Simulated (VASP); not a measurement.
Method: PBE GGA, VASP's PBE PAW potentials (set 64) (plane waves; VASP 6.6.1).

VASP ran on this input.

KPOINTS:
```
kpoints
0
G
 5 11 1
0 0 0
```

**INCAR**
```
# general
SYSTEM   =  Cu(211) slab
PREC     =  Normal
ENCUT    =  400
LREAL    =  Auto
LASPH    =  .True.

# electronic loop
EDIFF    =  1E-5
NELM     =  100
NELMIN   =  4
ALGO     =  Normal
LMAXMIX  =  4

# smearing
ISMEAR   =  1
SIGMA    =  0.1

# functional
GGA      =  PE

# ions
IBRION   =  2
NSW      =  120
ISIF     =  2
EDIFFG   =  -0.03

# output
LWAVE    =  .True.
LCHARG   =  .False.

# other
LDIPOL   =  .True.
IDIPOL   =  3
DIPOL    =  0.5 0.5 0.5
```

File POSCAR:
```
Cu(211) slab
1
    6.2899480672     0.0000000000     0.0000000000
    0.0000000000     2.5678602332    -0.0000000000
   -0.0000000000    -0.0000000000    29.9148999888
Cu
20
Direct
  0.8382133249   0.2500000000   0.2676628698
  0.1663875623   0.7500000000   0.2894926384
  0.4957128135   0.2500000000   0.3121484598
  0.8286125964   0.7500000000   0.3385237383
  0.1680960338   0.2500000000   0.3635055801
  0.5011842451   0.7500000000   0.3882769577
  0.8343358884   0.2500000000   0.4124455021
  0.1668710418   0.7500000000   0.4380167708
  0.5006715819   0.2500000000   0.4628442262
  0.8333177448   0.7500000000   0.4874220701
  0.1666822552   0.2500000000   0.5125779299
  0.4993284181   0.7500000000   0.5371557738
  0.8331289582   0.2500000000   0.5619832292
  0.1656641116   0.7500000000   0.5875544979
  0.4988157549   0.2500000000   0.6117230423
  0.8319039662   0.7500000000   0.6364944199
  0.1713874036   0.2500000000   0.6614762617
  0.5042871865   0.7500000000   0.6878515402
  0.8336124377   0.2500000000   0.7105073616
  0.1617866751   0.7500000000   0.7323371302
```

POTCAR, in this order: Cu (PBE.64 set). Program: vasp_std.

Output

File OSZICAR:
```
       N       E                     dE             d eps       ncg     rms          rms(c)
DAV:   1     0.205273673519E+04    0.20527E+04   -0.81288E+04  4768   0.199E+03
DAV:   2     0.222717616790E+03   -0.18300E+04   -0.17735E+04  4752   0.459E+02
DAV:   3    -0.711769793421E+02   -0.29389E+03   -0.27073E+03  4764   0.227E+02
DAV:   4    -0.878787158458E+02   -0.16702E+02   -0.16225E+02  5240   0.755E+01
DAV:   5    -0.883060497881E+02   -0.42733E+00   -0.42525E+00  5320   0.107E+01    0.331E+01
DAV:   6    -0.787836553342E+02    0.95224E+01   -0.19534E+02  5280   0.128E+02    0.176E+01
DAV:   7    -0.715565925978E+02    0.72271E+01   -0.34298E+01  5488   0.745E+01    0.468E+00
DAV:   8    -0.716813427894E+02   -0.12475E+00   -0.75865E+00  5640   0.524E+01    0.209E+00
DAV:   9    -0.717481107408E+02   -0.66768E-01   -0.22934E+00  5912   0.174E+01    0.300E+00
DAV:  10    -0.717139372164E+02    0.34174E-01   -0.66835E-01  5200   0.149E+01    0.234E+00
DAV:  11    -0.716105873103E+02    0.10335E+00   -0.34991E-01  5520   0.949E+00    0.187E-01
DAV:  12    -0.716223775846E+02   -0.11790E-01   -0.13039E-01  5452   0.280E+00    0.405E-01
DAV:  13    -0.716205821866E+02    0.17954E-02   -0.10610E-02  5144   0.153E+00    0.277E-01
DAV:  14    -0.716189301861E+02    0.16520E-02   -0.31598E-03  5368   0.509E-01    0.187E-01
DAV:  15    -0.716195001049E+02   -0.56992E-03   -0.21171E-02  5440   0.137E+00    0.307E-01
DAV:  16    -0.716183962598E+02    0.11038E-02   -0.22003E-03  5400   0.665E-01    0.200E-01
DAV:  17    -0.716178288477E+02    0.56741E-03   -0.54634E-03  5180   0.730E-01    0.537E-02
DAV:  18    -0.716179263532E+02   -0.97505E-04   -0.61231E-04  5516   0.325E-01    0.255E-02
DAV:  19    -0.716180971250E+02   -0.17077E-03   -0.12308E-04  5188   0.195E-01    0.230E-02
DAV:  20    -0.716182244653E+02   -0.12734E-03   -0.31224E-05  3476   0.121E-01    0.102E-02
DAV:  21    -0.716183961926E+02   -0.17173E-03   -0.57319E-05  4696   0.658E-02    0.829E-03
DAV:  22    -0.716184297455E+02   -0.33553E-04   -0.79070E-06  3016   0.434E-02    0.700E-03
DAV:  23    -0.716184927536E+02   -0.63008E-04   -0.11440E-05  2976   0.369E-02    0.312E-03
DAV:  24    -0.716185051805E+02   -0.12427E-04   -0.31214E-06  3004   0.198E-02    0.137E-03
DAV:  25    -0.716185134477E+02   -0.82672E-05   -0.15766E-06  2928   0.143E-02
   1 F= -.71618513E+02 E0= -.71618366E+02  d E =-.716185E+02
       N       E                     dE             d eps       ncg     rms          rms(c)
DAV:   1    -0.716190755114E+02   -0.57033E-03   -0.37876E-01  5032   0.182E+00    0.369E-02
DAV:   2    -0.716197265414E+02   -0.65103E-03   -0.66925E-03  7124   0.467E-01    0.400E-02
DAV:   3    -0.716197160480E+02    0.10493E-04   -0.91370E-05  5048   0.133E-01    0.324E-02
DAV:   4    -0.716197115338E+02    0.45143E-05   -0.20030E-05  2732   0.104E-01
   2 F= -.71619712E+02 E0= -.71619570E+02  d E =-.119809E-02
       N       E                     dE             d eps       ncg     rms          rms(c)
DAV:   1    -0.716199523365E+02   -0.23629E-03   -0.17505E-01  5028   0.125E+00    0.269E-02
DAV:   2    -0.716202395345E+02   -0.28720E-03   -0.29488E-03  7280   0.374E-01    0.330E-02
DAV:   3    -0.716202534326E+02   -0.13898E-04   -0.37709E-04  5208   0.356E-01    0.297E-02
DAV:   4    -0.716202501316E+02    0.33010E-05   -0.47558E-05  4256   0.122E-01
   3 F= -.71620250E+02 E0= -.71620114E+02  d E =-.173668E-02
       N       E                     dE             d eps       ncg     rms          rms(c)
DAV:   1    -0.716195635643E+02    0.68987E-03   -0.69777E-01  5004   0.247E+00    0.539E-02
DAV:   2    -0.716207548582E+02   -0.11913E-02   -0.12392E-02  7128   0.651E-01    0.594E-02
DAV:   3    -0.716207488319E+02    0.60262E-05   -0.40787E-04  5092   0.317E-01    0.495E-02
DAV:   4    -0.716207363851E+02    0.12447E-04   -0.59989E-05  4788   0.183E-01    0.422E-02
DAV:   5    -0.716207231258E+02    0.13259E-04   -0.89371E-05  3888   0.286E-01    0.307E-02
DAV:   6    -0.716207075800E+02    0.15546E-04   -0.16842E-04  7216   0.350E-01    0.189E-02
DAV:   7    -0.716207051057E+02    0.24743E-05   -0.29859E-05  3088   0.916E-02
   4 F= -.71620705E+02 E0= -.71620579E+02  d E =-.219166E-02
       N       E                     dE             d eps       ncg     rms          rms(c)
DAV:   1    -0.716207056313E+02    0.19487E-05   -0.40130E-01  5020   0.187E+00    0.368E-02
DAV:   2    -0.716213824868E+02   -0.67686E-03   -0.69363E-03  7088   0.458E-01    0.401E-02
DAV:   3    -0.716213682677E+02    0.14219E-04   -0.96561E-05  4892   0.145E-01    0.327E-02
DAV:   4    -0.716213619948E+02    0.62729E-05   -0.20886E-05  2740   0.109E-01
   5 F= -.71621362E+02 E0= -.71621237E+02  d E =-.656889E-03
```

OUTCAR:
```
------------------------ aborting loop because EDIFF is reached ----------------------------------------
  FORCE on cell =-STRESS in cart. coord.  units (eV):
  Direction    XX          YY          ZZ          XY          YZ          ZX
  --------------------------------------------------------------------------------------
  Total       -3.2303757     -4.0297079     -1.4609837      0.0000000      0.0000000      0.0913951
  in kB      -10.7116807    -13.3622057     -4.8445110      0.0000000      0.0000000      0.3030592
  external PRESSURE =      -9.6394658 kB  Pullay stress =       0.0000000 kB
  volume of cell :      483.18
      direct lattice vectors                 reciprocal lattice vectors
     6.289948067  0.000000000  0.000000000     0.158983825  0.000000000  0.000000000
     0.000000000  2.567860233  0.000000000     0.000000000  0.389429295  0.000000000
     0.000000000  0.000000000 29.914899989     0.000000000  0.000000000  0.033428158
 POSITION                                       TOTAL-FORCE (eV/Angst)
 -----------------------------------------------------------------------------------
      5.27555      0.64197      8.01225         0.005499     -0.000000      0.018508
      1.04339      1.92590      8.66029         0.011205     -0.000000      0.009287
      3.12384      0.64197      9.33285        -0.012133     -0.000000     -0.013461
      5.20790      1.92590     10.13469        -0.002291     -0.000000      0.021209
      1.05450      0.64197     10.87405        -0.012837     -0.000000     -0.004599
      3.14450      1.92590     11.60989         0.000399     -0.000000     -0.009331
      5.24766      0.64197     12.34919        -0.008285     -0.000000      0.000105
      1.05362      1.92590     13.10221        -0.002107      0.000000      0.002716
      3.14987      0.64197     13.84077        -0.000658     -0.000000      0.009314
      5.24246      1.92590     14.57847        -0.002300     -0.000000      0.017460
      1.04749      0.64197     15.33643         0.002300     -0.000000     -0.017460
      3.14008      1.92590     16.07413         0.000658     -0.000000     -0.009314
      5.23633      0.64197     16.81269         0.002107     -0.000000     -0.002716
      1.04229      1.92590     17.56571         0.008285     -0.000000     -0.000105
      3.14545      0.64197     18.30501        -0.000399     -0.000000      0.009331
      5.23544      1.92590     19.04085         0.012837     -0.000000      0.004599
      1.08205      0.64197     19.78021         0.002291      0.000000     -0.021209
      3.16611      1.92590     20.58205         0.012133      0.000000      0.013461
      5.24656      0.64197     21.25461        -0.011205     -0.000000     -0.009287
      1.01440      1.92590     21.90265        -0.005499      0.000000     -0.018508
 -----------------------------------------------------------------------------------
    total drift:                                0.000000     -0.000000     -0.000000
  FREE ENERGIE OF THE ION-ELECTRON SYSTEM (eV)
  ---------------------------------------------------
  free  energy   TOTEN  =       -71.6213619948 eV

  energy  without entropy=      -71.6209862853  energy(sigma->0) =      -71.62123676

 reached required accuracy - stopping structural energy minimisation
```
(Selected blocks of OUTCAR.)

File CONTCAR:
```
Cu(211) slab
   1.00000000000000
     6.2899480672000001    0.0000000000000000    0.0000000000000000
     0.0000000000000000    2.5678602331999998    0.0000000000000000
     0.0000000000000000    0.0000000000000000   29.9148999887999985
  Cu
    20
Direct
     0.8387272540098452    0.2500000000000000    0.2678346217332532
     0.1658815929513665    0.7500000000000000    0.2894977078446940
     0.4966403775751483    0.2500000000000000    0.3119798903916665
     0.8279716360443145    0.7500000000000000    0.3387838633421916
     0.1676490634864488    0.2500000000000000    0.3634996165824081
     0.4999245030373183    0.7500000000000000    0.3880973107210989
     0.8342934051358465    0.2500000000000000    0.4128106593763745
     0.1675081754402326    0.7500000000000000    0.4379826753053099
     0.5007785777222027    0.2500000000000000    0.4626712868356722
     0.8334666430772546    0.7500000000000000    0.4873314534803952
     0.1665333569227454    0.2500000000000000    0.5126685465196048
     0.4992214222777974    0.7500000000000000    0.5373287131643278
     0.8324918245597673    0.2500000000000000    0.5620173246946901
     0.1657065948641535    0.7500000000000000    0.5871893406236255
     0.5000754969626817    0.2500000000000000    0.6119026892789012
     0.8323509365135512    0.7500000000000000    0.6365003834175919
     0.1720283639556855    0.2500000000000000    0.6612161366578084
     0.5033596224248518    0.7500000000000000    0.6880201096083335
     0.8341184070486334    0.2500000000000000    0.7105022921553060
     0.1612727459901549    0.7500000000000000    0.7321653782667467
```

The cell is a thin slab with vacuum, built from Cu (fcc): (211) face.
